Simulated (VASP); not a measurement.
Output of a VASP run:

**OSZICAR**
```
...
  10 F= -.50580174E+03 E0= -.50580174E+03  d E =-.150279E-01
       N       E                     dE             d eps       ncg     rms          rms(c)
DAV:   1    -0.505801743462E+03   -0.47913E-05   -0.40804E-04   388   0.528E-02    0.698E-03
RMM:   2    -0.505801744230E+03   -0.76769E-06   -0.10489E-05   219   0.787E-03    0.514E-03
RMM:   3    -0.505801744135E+03    0.95124E-07   -0.85405E-07   181   0.253E-03    0.365E-03
RMM:   4    -0.505801744106E+03    0.28977E-07   -0.97440E-07   177   0.218E-03
  11 F= -.50580174E+03 E0= -.50580174E+03  d E =-.150290E-01
       N       E                     dE             d eps       ncg     rms          rms(c)
DAV:   1    -0.505805221678E+03   -0.34775E-02   -0.93726E-01   366   0.244E+00    0.164E-01
RMM:   2    -0.505806134677E+03   -0.91300E-03   -0.14888E-02   366   0.275E-01    0.894E-02
RMM:   3    -0.505806065383E+03    0.69294E-04   -0.17861E-03   368   0.968E-02    0.526E-02
RMM:   4    -0.505806031476E+03    0.33907E-04   -0.54891E-04   367   0.480E-02    0.170E-02
RMM:   5    -0.505806038700E+03   -0.72240E-05   -0.90214E-05   324   0.189E-02
  12 F= -.50580604E+03 E0= -.50580604E+03  d E =-.429459E-02
       N       E                     dE             d eps       ncg     rms          rms(c)
DAV:   1    -0.505806131874E+03   -0.10040E-03   -0.38236E-02   420   0.494E-01    0.335E-02
RMM:   2    -0.505806171074E+03   -0.39201E-04   -0.62777E-04   366   0.568E-02    0.185E-02
RMM:   3    -0.505806168994E+03    0.20804E-05   -0.80043E-05   325   0.205E-02    0.112E-02
RMM:   4    -0.505806167977E+03    0.10168E-05   -0.22513E-05   232   0.992E-03
  13 F= -.50580617E+03 E0= -.50580617E+03  d E =-.442387E-02
       N       E                     dE             d eps       ncg     rms          rms(c)
DAV:   1    -0.505807656507E+03   -0.14875E-02   -0.60691E-01   366   0.198E+00    0.125E-01
RMM:   2    -0.505808311352E+03   -0.65485E-03   -0.95476E-03   366   0.220E-01    0.674E-02
RMM:   3    -0.505808299165E+03    0.12187E-04   -0.12002E-03   370   0.778E-02    0.436E-02
RMM:   4    -0.505808269290E+03    0.29875E-04   -0.36267E-04   367   0.395E-02    0.135E-02
RMM:   5    -0.505808273808E+03   -0.45187E-05   -0.59810E-05   281   0.156E-02
  14 F= -.50580827E+03 E0= -.50580827E+03  d E =-.210583E-02
       N       E                     dE             d eps       ncg     rms          rms(c)
DAV:   1    -0.505808302119E+03   -0.32830E-04   -0.16077E-02   420   0.323E-01    0.205E-02
RMM:   2    -0.505808321070E+03   -0.18951E-04   -0.26518E-04   366   0.372E-02    0.116E-02
RMM:   3    -0.505808321008E+03    0.61638E-07   -0.34941E-05   267   0.133E-02    0.770E-03
RMM:   4    -0.505808320315E+03    0.69359E-06   -0.90854E-06   221   0.644E-03
  15 F= -.50580832E+03 E0= -.50580832E+03  d E =-.215234E-02
       N       E                     dE             d eps       ncg     rms          rms(c)
DAV:   1    -0.505808747618E+03   -0.42661E-03   -0.26829E-01   366   0.132E+00    0.834E-02
RMM:   2    -0.505808993568E+03   -0.24595E-03   -0.42227E-03   367   0.147E-01    0.443E-02
RMM:   3    -0.505808974290E+03    0.19278E-04   -0.52444E-04   368   0.524E-02    0.271E-02
RMM:   4    -0.505808964417E+03    0.98731E-05   -0.16223E-04   367   0.259E-02    0.908E-03
RMM:   5    -0.505808966463E+03   -0.20458E-05   -0.23836E-05   239   0.104E-02
  16 F= -.50580897E+03 E0= -.50580897E+03  d E =-.646149E-03
```

**OUTCAR**
```
------------------------ aborting loop because EDIFF is reached ----------------------------------------
  FORCE on cell =-STRESS in cart. coord.  units (eV):
  Direction    XX          YY          ZZ          XY          YZ          ZX
  --------------------------------------------------------------------------------------
  Total       36.4991765     36.7369830     33.2554858      0.0089257     -0.0099589     -0.0024446
  in kB       76.4925646     76.9909436     69.6946517      0.0187060     -0.0208711     -0.0051232
  external PRESSURE =      74.3927200 kB  Pullay stress =       0.0000000 kB
  volume of cell :      764.49
      direct lattice vectors                 reciprocal lattice vectors
     4.693267657 -8.128978018  0.000000000     0.106535582 -0.061508347  0.000000000
     4.693267657  8.128978018  0.000000000     0.106535582  0.061508347  0.000000000
     0.000000000  0.000000000 10.019202616     0.000000000  0.000000000  0.099808342
 POSITION                                       TOTAL-FORCE (eV/Angst)
 -----------------------------------------------------------------------------------
      1.55597     -0.90825      2.47818        -0.007078      0.000062     -0.002503
      1.55775      0.90960     10.01733        -0.011278      0.000717     -0.007194
      1.57330     -0.89770      7.52749        -0.007123     -0.003627     -0.008098
      1.67978      0.83897      5.04838        -0.008137     -0.005100     -0.003358
      3.13089      1.81816      2.47781        -0.011147      0.006921      0.008584
      3.13044      3.61823     10.00877         0.001297      0.005621     -0.004097
      3.13119      1.80041      7.52774         0.001148     -0.000075     -0.015054
      3.13073      3.62215      4.99745        -0.003363      0.002559      0.004761
      4.68799      4.52055      2.50423         0.002362     -0.002497      0.003785
      4.69140      6.32203     10.00874        -0.007781     -0.002978     -0.000572
      4.69282      4.51960      7.50607        -0.004059     -0.002281      0.005095
      4.68783      6.31913      4.99707        -0.015203     -0.010755      0.008674
      3.12953     -3.60609      2.54724         0.001546     -0.006298     -0.003549
      3.12945     -1.81573     10.01725         0.002398     -0.004719     -0.007117
      3.13067     -3.63289      7.52616         0.001838     -0.008790     -0.000922
      3.13023     -1.67574      5.04770        -0.003679     -0.002227      0.004986
      4.70338     -0.90874      2.47859         0.002896     -0.004621     -0.010549
      4.70288      0.90863     10.01715         0.012228      0.005798     -0.010226
      4.68785     -0.89828      7.52783         0.005670     -0.004366     -0.010637
      4.58217      0.83825      5.04817         0.003142      0.002220     -0.001365
      6.25268      1.80261      2.54716         0.007434      0.011825     -0.002505
      6.25899      3.61352      0.02071        -0.009735      0.001610      0.000012
      6.27831      1.81821      7.52635        -0.002828     -0.003902     -0.002621
      6.26152      3.61184      5.00987         0.002168      0.000896      0.005658
      4.70051     -6.32587      2.54714         0.000373      0.005513     -0.000301
      4.69393     -4.51526      0.02054         0.011521      0.002298      0.004911
      4.67719     -6.31080      7.52655        -0.005423      0.003275     -0.003409
      4.69252     -4.51708      5.00953         0.000985     -0.001989      0.010081
      6.26510     -3.60875      2.50431        -0.000782     -0.007072      0.005022
      6.26199     -1.80773     10.00917         0.005239      0.002191     -0.006097
      6.26219     -3.60979      7.50643        -0.000617     -0.002277      0.001078
      6.26654     -1.81017      4.99767         0.004933     -0.009509      0.005040
      7.82254     -0.91070      2.50476         0.007788      0.007131     -0.003877
      7.82362      0.90417      0.02102        -0.002478     -0.011365     -0.003046
      7.82419     -0.90523      7.50641        -0.000537     -0.001036      0.003293
      7.82395      0.90631      5.00959         0.003076      0.004886      0.012697
      1.49649     -0.94263      4.35042         0.015592      0.012621     -0.000277
      1.56135      0.90679      1.90525         0.001430     -0.004284     -0.000892
      1.56348     -0.90289      9.44273         0.014010      0.004652     -0.005577
      1.53505      0.92318      6.98894         0.006494     -0.007768      0.002186
      3.13109      1.88676      4.35076        -0.000275     -0.002437     -0.009408
      3.13003      3.62789      1.89101         0.001387     -0.010207      0.000406
      3.13075      1.81052      9.44286        -0.002390     -0.015114     -0.005629
      3.13081      3.60932      6.92198         0.002454     -0.010512      0.011479
      4.69152      4.51848      4.41800        -0.000323      0.006541      0.000926
      4.68197      6.31610      1.89097         0.004555      0.006743      0.003573
      4.69889      4.51550      9.42363        -0.009195      0.000199     -0.001139
      4.69997      6.32679      6.92168         0.008548      0.005054      0.009393
      3.13028     -3.57512      4.45902        -0.001293     -0.004912     -0.004539
      3.12917     -1.81249      1.90511         0.007145      0.012342      0.002332
      3.12980     -3.62686      9.44705         0.000951      0.007593     -0.002618
      3.13033     -1.84227      6.98891         0.002477      0.016005     -0.003818
      4.76388     -0.94333      4.35034        -0.007630      0.012309      0.005755
      4.69925      0.90610      1.90498        -0.000317     -0.005956      0.001911
      4.69626     -0.90390      9.44311        -0.010530      0.005819     -0.006792
      4.72709      0.92230      6.98869        -0.007922     -0.001361      0.004461
...
```
(Selected blocks of OUTCAR.)

POSCAR:
```
Al36HN36
1
    4.6932676572    -8.1289780179     0.0000000000
    4.6932676572     8.1289780179     0.0000000000
    0.0000000000     0.0000000000    10.0192026156
Al N H
36 36 1
Direct
  0.2222220000   0.1111110000   0.2500000000
  0.1111110000   0.2222220000   0.0000000000
  0.2247050000   0.1119780000   0.7531870000
  0.1176830000   0.2246270000   0.5033350000
  0.2222220000   0.4444440000   0.2500000000
  0.1111110000   0.5555560000   0.0000000000
  0.2241600000   0.4525490000   0.7538130000
  0.1111110000   0.5555560000   0.5000000000
  0.2222220000   0.7777780000   0.2500000000
  0.1111110000   0.8888890000   0.0000000000
  0.2222220000   0.7777780000   0.7500000000
  0.1111110000   0.8888890000   0.5000000000
  0.5555560000   0.1111110000   0.2500000000
  0.4444440000   0.2222220000   0.0000000000
  0.5555560000   0.1111110000   0.7500000000
  0.4421210000   0.2199670000   0.4967400000
  0.5555560000   0.4444440000   0.2500000000
  0.4444440000   0.5555560000   0.0000000000
  0.5505400000   0.4388710000   0.7536110000
  0.4492610000   0.5550820000   0.4979540000
  0.5555560000   0.7777780000   0.2500000000
  0.4444440000   0.8888890000   0.0000000000
  0.5555560000   0.7777780000   0.7500000000
  0.4444440000   0.8888890000   0.5000000000
  0.8888890000   0.1111110000   0.2500000000
  0.7777780000   0.2222220000   0.0000000000
  0.8888890000   0.1111110000   0.7500000000
  0.7777780000   0.2222220000   0.5000000000
  0.8888890000   0.4444440000   0.2500000000
  0.7777780000   0.5555560000   0.0000000000
  0.8888890000   0.4444440000   0.7500000000
  0.7777780000   0.5555560000   0.5000000000
  0.8888890000   0.7777780000   0.2500000000
  0.7777780000   0.8888890000   0.0000000000
  0.8888890000   0.7777780000   0.7500000000
  0.7777780000   0.8888890000   0.5000000000
  0.2239540000   0.1172040000   0.4367780000
  0.1111110000   0.2222220000   0.1910000000
  0.2222220000   0.1111110000   0.9410000000
  0.1100500000   0.2246250000   0.6909420000
  0.2173680000   0.4446610000   0.4371080000
  0.1111110000   0.5555560000   0.1910000000
  0.2222220000   0.4444440000   0.9410000000
  0.1111110000   0.5555560000   0.6910000000
  0.2222220000   0.7777780000   0.4410000000
  0.1111110000   0.8888890000   0.1910000000
  0.2222220000   0.7777780000   0.9410000000
  0.1111110000   0.8888890000   0.6910000000
  0.5555560000   0.1111110000   0.4410000000
  0.4444440000   0.2222220000   0.1910000000
  0.5555560000   0.1111110000   0.9410000000
  0.4463840000   0.2262090000   0.6916480000
  0.5564320000   0.4404510000   0.4458370000
  0.4444440000   0.5555560000   0.1910000000
  0.5555560000   0.4444440000   0.9410000000
  0.4493140000   0.5599430000   0.6864110000
  0.5555560000   0.7777780000   0.4410000000
  0.4444440000   0.8888890000   0.1910000000
  0.5555560000   0.7777780000   0.9410000000
  0.4444440000   0.8888890000   0.6910000000
  0.8888890000   0.1111110000   0.4410000000
  0.7777780000   0.2222220000   0.1910000000
  0.8888890000   0.1111110000   0.9410000000
  0.7777780000   0.2222220000   0.6910000000
  0.8888890000   0.4444440000   0.4410000000
  0.7777780000   0.5555560000   0.1910000000
  0.8888890000   0.4444440000   0.9410000000
  0.7777780000   0.5555560000   0.6910000000
  0.8888890000   0.7777780000   0.4410000000
  0.7777780000   0.8888890000   0.1910000000
  0.8888890000   0.7777780000   0.9410000000
  0.7777780000   0.8888890000   0.6910000000
  0.3296110000   0.3320210000   0.6020420000
```

### Question
Write an INCAR and KPOINTS that could have produced this output.

### Answer
This is not unique; one that fits is the input of the run itself, PBE GGA, plane waves, VASP's PBE PAW potentials (set 64).

KPOINTS:
```
Automatic
0
G
1 1 1
0 0 0
```

INCAR:
```
# general
SYSTEM  =  Al36HN36
PREC    =  Normal
ENCUT   =  400
LREAL   =  Auto
LASPH   =  T
ISYM    =  0
NELECT  =  292.0

# electronic loop
EDIFF   =  1E-5
NELM    =  100
NELMIN  =  4
ALGO    =  Fast

# smearing
ISMEAR  =  0
SIGMA   =  0.05

# functional
GGA     =  PE

# ions
IBRION  =  2
NSW     =  60
ISIF    =  2
EDIFFG  =  -0.03

# output
LWAVE   =  F
LCHARG  =  F
```

POTCAR, in this order: Al N H (PBE.64 set). Program: vasp_gam.

At this cut-off the stress carries a Pulay error, which pulls relaxed volumes low. The cell is charged, with a uniform compensating background. The supercell is sampled at Γ alone, which is coarse: total energies, pressure and levels can be off, energies of defects by several tenths of an eV.

The cell is a supercell with a defect, built from AlN (wurtzite): H_i, charge -3. The run is not spin-polarised, so no state with unpaired spins was tried.
